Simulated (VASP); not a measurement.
OSZICAR of a VASP run on Te (trig):

File OSZICAR:
```
       N       E                     dE             d eps       ncg     rms          rms(c)
DAV:   1     0.776063565714E+02    0.77606E+02   -0.67494E+03  1300   0.111E+03
DAV:   2    -0.520419842492E+01   -0.82811E+02   -0.79829E+02  1743   0.161E+02
DAV:   3    -0.100114499209E+02   -0.48073E+01   -0.47087E+01  1630   0.442E+01
DAV:   4    -0.100831208251E+02   -0.71671E-01   -0.71629E-01  1441   0.650E+00
DAV:   5    -0.100845917764E+02   -0.14710E-02   -0.14709E-02  1535   0.996E-01    0.171E+01
DAV:   6    -0.100824629070E+02    0.21289E-02   -0.11777E-03  1466   0.286E-01    0.104E+01
DAV:   7    -0.100812108185E+02    0.12521E-02   -0.13605E-03  1400   0.336E-01    0.809E-02
DAV:   8    -0.100812227854E+02   -0.11967E-04   -0.29306E-05  1734   0.434E-02    0.672E-02
DAV:   9    -0.100812268012E+02   -0.40158E-05   -0.97201E-06  1390   0.259E-02    0.444E-02
DAV:  10    -0.100812258643E+02    0.93692E-06   -0.30631E-07   775   0.495E-03
   1 F= -.51893191E+01 E0= -.51902291E+01  d E =-.518932E+01
       N       E                     dE             d eps       ncg     rms          rms(c)
DAV:   1    -0.100691104546E+02    0.12116E-01   -0.14622E-01  1305   0.206E+00    0.286E-01
DAV:   2    -0.100681005104E+02    0.10099E-02   -0.31261E-03  1360   0.370E-01    0.170E-01
DAV:   3    -0.100675187802E+02    0.58173E-03   -0.13818E-03  1375   0.205E-01    0.104E-01
DAV:   4    -0.100675207195E+02   -0.19393E-05   -0.42778E-05  1420   0.453E-02    0.113E-01
DAV:   5    -0.100675209539E+02   -0.23433E-06   -0.44925E-07   855   0.632E-03
   2 F= -.51927230E+01 E0= -.51932789E+01  d E =-.340394E-02
       N       E                     dE             d eps       ncg     rms          rms(c)
DAV:   1    -0.100628837718E+02    0.46369E-02   -0.12264E-02  1305   0.598E-01    0.160E-01
DAV:   2    -0.100627969700E+02    0.86802E-04   -0.26136E-04  1390   0.107E-01    0.949E-02
DAV:   3    -0.100627483875E+02    0.48583E-04   -0.12699E-04  1395   0.619E-02    0.324E-02
DAV:   4    -0.100627481930E+02    0.19456E-06   -0.43680E-06  1364   0.144E-02
   3 F= -.51929429E+01 E0= -.51934270E+01  d E =-.362380E-02
```

**Question.** Which electronic solver shows in the log?

**Answer.** It is blocked Davidson (ALGO = Normal, or the opening steps of other solvers). The INCAR had ALGO = Normal.

**Question.** Can the final energy be trusted as converged?

**Answer.** Self-consistency was reached. It stopped with EDIFF = 1E-6, NELM = 100, NSW = 40 and EDIFFG = -0.02 after 3 ionic steps (PBEsol GGA, plane waves, VASP's PBE PAW potentials (set 64)).

The cell derives from trigonal Te, but its chains have already merged under pressure: each atom starts this run with six nearly equal neighbours at about 3.03 Å. This run relaxes it under an external pressure of 10 GPa. Symmetry was kept, so distortions that lower it aren't found.
